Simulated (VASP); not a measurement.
Given:

```xyz
2
Lattice="3.3477 0.0000 0.0000 -1.6739 2.8992 0.0000 0.0000 0.0000 5.6687" Properties=species:S:1:pos:R:3 pbc="T T T"
Ce     1.6739     0.9664     2.8343
Er     0.0000     1.9328     0.0000
```

The numbers are results of PBEsol GGA, VASP's PBE PAW potentials (set 64) (plane waves; VASP 6.6.1), not measurements. Settings: 400 eV cut-off, 11×11×6 Γ-centred mesh, first-order Methfessel-Paxton smearing of 0.10 eV, potentials Ce Er_3.

Er's 4f electrons are frozen in the core of its potential, so their levels and magnetism are missing. Ce's 4f electron is treated as valence. The run has a spin-polarised start.

Question: What does the run give for the cell moment, energy per atom (σ→0), band gap (on the k-mesh) with the smallest direct gap where there is one?

Answer: 
```
Quantity                                                     Value
------------------------  ----------------------------------------
band gap (on the k-mesh)  none (metal, semimetal or under 0.01 eV)
cell moment                                                0.58 μB
energy per atom (σ→0)                               -5.622 eV/atom
```

Question: Give the moment on each site (PAW-sphere projection).

Answer: 
```tsv
site	moment (μB)
Ce1	0.42
Er2	0.06
```

The energy has no physical zero: only its differences to runs with the same potentials and settings mean anything.

The structure comes from a computed database's CeEr entry (P-6m2); how it stands against other phases isn't given here. It was relaxed first, which changed the volume by -10 %. The start is the result of an earlier pass.
